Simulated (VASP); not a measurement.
Computed with PBEsol GGA, VASP's PBE PAW potentials (set 64) (plane waves; VASP).

A VASP calculation is set up with these files.

### POSCAR
```
PrAl3Ni2
1
    5.3183720000     0.0000000000     0.0000000000
   -2.6591860000     4.6058450000     0.0000000000
    0.0000000000     0.0000000000     3.9966960000
Pr Al Ni
1 3 2
Direct
  0.0000000000   0.0000000000   0.0000000000
  0.5000000000   0.0000000000   0.5000000000
  0.5000000000   0.5000000000   0.5000000000
  0.0000000000   0.5000000000   0.5000000000
  0.6666670000   0.3333330000   0.0000000000
  0.3333330000   0.6666670000   0.0000000000
```

INCAR:
```
ALGO = Normal
EDIFF = 1E-6
ENCUT = 300
GGA = PS
ISIF = 2
ISMEAR = 0
ISPIN = 2
LASPH = .TRUE.
LCHARG = .FALSE.
LMAXMIX = 6
LORBIT = 11
LREAL = .FALSE.
LWAVE = .FALSE.
NELM = 100
PREC = Accurate
SIGMA = 0.1
SYSTEM = PrAl3Ni2
```

**KPOINTS**
```
Automatic mesh
0
Gamma
5 5 6
0 0 0
```

POTCAR, in this order: Pr Al Ni (PBE.64 set). Program: vasp_std. The INCAR's line for the spin-polarised start is left out here.

Output of the run:

### OSZICAR
```
       N       E                     dE             d eps       ncg     rms          rms(c)
DAV:   1     0.261029003367E+03    0.26103E+03   -0.11692E+04  2080   0.135E+03
DAV:   2     0.616053550876E+01   -0.25487E+03   -0.25154E+03  2520   0.342E+02
DAV:   3    -0.389294368935E+02   -0.45090E+02   -0.43583E+02  3588   0.137E+02
DAV:   4    -0.415170339516E+02   -0.25876E+01   -0.25485E+01  3510   0.437E+01
DAV:   5    -0.416721698495E+02   -0.15514E+00   -0.15448E+00  3862   0.725E+00    0.463E+01
DAV:   6    -0.824137015183E+02   -0.40742E+02   -0.55617E+02  3978   0.156E+02    0.111E+02
DAV:   7    -0.467967459689E+02    0.35617E+02   -0.34618E+02  3778   0.271E+02    0.380E+01
DAV:   8    -0.357377317772E+02    0.11059E+02   -0.65493E+01  2852   0.945E+01    0.181E+01
DAV:   9    -0.344086275093E+02    0.13291E+01   -0.23699E+01  3966   0.338E+01    0.202E+01
DAV:  10    -0.338664113364E+02    0.54222E+00   -0.38166E+00  3872   0.162E+01    0.172E+01
DAV:  11    -0.338983076164E+02   -0.31896E-01   -0.34928E-01  3546   0.280E+00    0.179E+01
DAV:  12    -0.337729265133E+02    0.12538E+00   -0.10717E+00  3878   0.874E+00    0.105E+01
DAV:  13    -0.338352590939E+02   -0.62333E-01   -0.19729E-01  3842   0.262E+00    0.968E+00
DAV:  14    -0.339595679108E+02   -0.12431E+00   -0.63196E-01  3848   0.579E+00    0.897E+00
DAV:  15    -0.339880114965E+02   -0.28444E-01   -0.68788E+00  3556   0.159E+01    0.171E+01
DAV:  16    -0.337265064170E+02    0.26151E+00   -0.45754E+00  3838   0.219E+01    0.135E+01
DAV:  17    -0.340633853859E+02   -0.33688E+00   -0.73122E-01  3626   0.594E+00    0.696E+00
DAV:  18    -0.340656933557E+02   -0.23080E-02   -0.19979E-01  3914   0.312E+00    0.366E+00
DAV:  19    -0.340417251847E+02    0.23968E-01   -0.32567E-02  3748   0.113E+00    0.294E+00
DAV:  20    -0.340464695339E+02   -0.47443E-02   -0.76568E-03  3736   0.621E-01    0.257E+00
DAV:  21    -0.340569731209E+02   -0.10504E-01   -0.13892E-02  3800   0.901E-01    0.223E+00
DAV:  22    -0.340487989811E+02    0.81741E-02   -0.68064E-03  3688   0.646E-01    0.202E+00
DAV:  23    -0.340550072213E+02   -0.62082E-02   -0.16589E-02  3906   0.101E+00    0.119E+00
DAV:  24    -0.340587968714E+02   -0.37897E-02   -0.75360E-03  4048   0.721E-01    0.861E-01
DAV:  25    -0.340603365492E+02   -0.15397E-02   -0.23572E-02  4030   0.118E+00    0.467E-01
DAV:  26    -0.340614810780E+02   -0.11445E-02   -0.16998E-03  3688   0.269E-01    0.345E-01
DAV:  27    -0.340610700158E+02    0.41106E-03   -0.10634E-03  3988   0.266E-01    0.428E-01
DAV:  28    -0.340611552787E+02   -0.85263E-04   -0.12931E-03  3662   0.242E-01    0.226E-01
DAV:  29    -0.340613307039E+02   -0.17543E-03   -0.18575E-04  3832   0.113E-01    0.140E-01
DAV:  30    -0.340613796219E+02   -0.48918E-04   -0.29546E-04  4032   0.142E-01    0.521E-02
DAV:  31    -0.340614075724E+02   -0.27950E-04   -0.22974E-05  3256   0.318E-02    0.266E-02
DAV:  32    -0.340614118582E+02   -0.42858E-05   -0.14654E-05  2720   0.251E-02    0.169E-02
DAV:  33    -0.340614137126E+02   -0.18544E-05   -0.32271E-06  1970   0.138E-02    0.630E-03
DAV:  34    -0.340614142273E+02   -0.51475E-06   -0.21419E-06  1514   0.941E-03
   1 F= -.34061414E+02 E0= -.34037384E+02  d E =-.480602E-01  mag=     1.9605
```

OUTCAR:
```
------------------------ aborting loop because EDIFF is reached ----------------------------------------
  FORCE on cell =-STRESS in cart. coord.  units (eV):
  Direction    XX          YY          ZZ          XY          YZ          ZX
  --------------------------------------------------------------------------------------
  Total       -2.1099186     -2.1099184     -1.9524763     -0.0000000      0.0000000      0.0000000
  in kB      -34.5292493    -34.5292454    -31.9526743     -0.0000000      0.0000000      0.0000000
  external PRESSURE =     -33.6703897 kB  Pullay stress =       0.0000000 kB
  volume of cell :       97.90
      direct lattice vectors                 reciprocal lattice vectors
     5.318372000  0.000000000  0.000000000     0.188027464  0.108557713  0.000000000
    -2.659186000  4.605845000  0.000000000     0.000000000  0.217115426  0.000000000
     0.000000000  0.000000000  3.996696000     0.000000000  0.000000000  0.250206671
 POSITION                                       TOTAL-FORCE (eV/Angst)
 -----------------------------------------------------------------------------------
      0.00000      0.00000      0.00000         0.000000      0.000000      0.000000
      2.65919      0.00000      1.99835         0.000000      0.000000      0.000000
      1.32959      2.30292      1.99835         0.000000      0.000000      0.000000
     -1.32959      2.30292      1.99835         0.000000      0.000000      0.000000
      2.65919      1.53528      0.00000         0.000000      0.000000      0.000000
     -0.00000      3.07056      0.00000        -0.000000      0.000000      0.000000
 -----------------------------------------------------------------------------------
    total drift:                               -0.000000      0.000000      0.000000
  FREE ENERGIE OF THE ION-ELECTRON SYSTEM (eV)
  ---------------------------------------------------
  free  energy   TOTEN  =       -34.0614142273 eV

  energy  without entropy=      -34.0133539947  energy(sigma->0) =      -34.03738411

 total charge

# of ion       s       p       d       f       tot
--------------------------------------------------
    1        1.940   5.342   0.587   2.028   9.897
    2        0.414   0.417   0.000   0.000   0.830
    3        0.414   0.417   0.000   0.000   0.830
    4        0.414   0.417   0.000   0.000   0.830
    5        0.498   0.447   8.385   0.000   9.330
    6        0.498   0.447   8.385   0.000   9.330
--------------------------------------------------
tot          4.177   7.485  17.357   2.028  31.046

 magnetization (x)

# of ion       s       p       d       f       tot
--------------------------------------------------
    1       -0.012  -0.035   0.042   1.849   1.844
    2       -0.002  -0.003   0.000   0.000  -0.005
    3       -0.002  -0.003   0.000   0.000  -0.005
    4       -0.002  -0.003   0.000   0.000  -0.005
    5       -0.000   0.009  -0.080   0.000  -0.071
    6       -0.000   0.009  -0.080   0.000  -0.071
--------------------------------------------------
tot         -0.019  -0.024  -0.118   1.849   1.688
```
(Selected blocks of OUTCAR.)

### OUTCAR
```
 val. band max:        7.7689353377   @ k =   0.4000   0.2000   0.3333

 cond. band min:       7.7886292748   @ k =   0.4000   0.2000   0.0000


 Fermi energy:         7.7871255642

 spin component 1

 k-point     1 :       0.0000    0.0000    0.0000
  band No.  band energies     occupation
      1     -27.7723      1.00000
      2      -9.8018      1.00000
      3      -9.8018      1.00000
      4      -9.6315      1.00000
      5      -1.5630      1.00000
      6       2.9067      1.00000
      7       4.1665      1.00000
      8       4.1665      1.00000
      9       5.0152      1.00000
     10       5.4760      1.00000
     11       5.4760      1.00000
     12       5.8660      1.00000
     13       5.8660      1.00000
     14       6.0119      1.00000
     15       6.0119      1.00000
     16       6.4736      1.00000
     17       6.4736      1.00000
     18       6.9824      1.00000
     19       7.0161      1.00000
     20       7.0665      1.00000
     21       7.2271      1.00000
     22       7.2271      1.00000
     23       8.0989      0.00001
     24       8.0989      0.00001
     25       8.1698      0.00000
     26       8.2090      0.00000

 k-point     2 :       0.2000   -0.0000    0.0000
  band No.  band energies     occupation
      1     -27.7720      1.00000
      2      -9.8253      1.00000
      3      -9.8058      1.00000
      4      -9.6303      1.00000
      5      -1.2513      1.00000
      6       1.9862      1.00000
      7       4.2274      1.00000
      8       4.7187      1.00000
      9       5.0791      1.00000
     10       5.3822      1.00000
     11       5.3994      1.00000
     12       5.4405      1.00000
     13       5.8535      1.00000
     14       5.9609      1.00000
     15       6.0791      1.00000
     16       6.3610      1.00000
     17       6.5216      1.00000
     18       6.7813      1.00000
     19       7.1257      1.00000
     20       7.3001      1.00000
...
```

At this cut-off the stress carries a Pulay error, which pulls relaxed volumes low. The run has a spin-polarised start.

The structure comes from a computed database's PrAl3Ni2 entry (P6/mmm); how it stands against other phases isn't given here. The cell was not relaxed at this level.
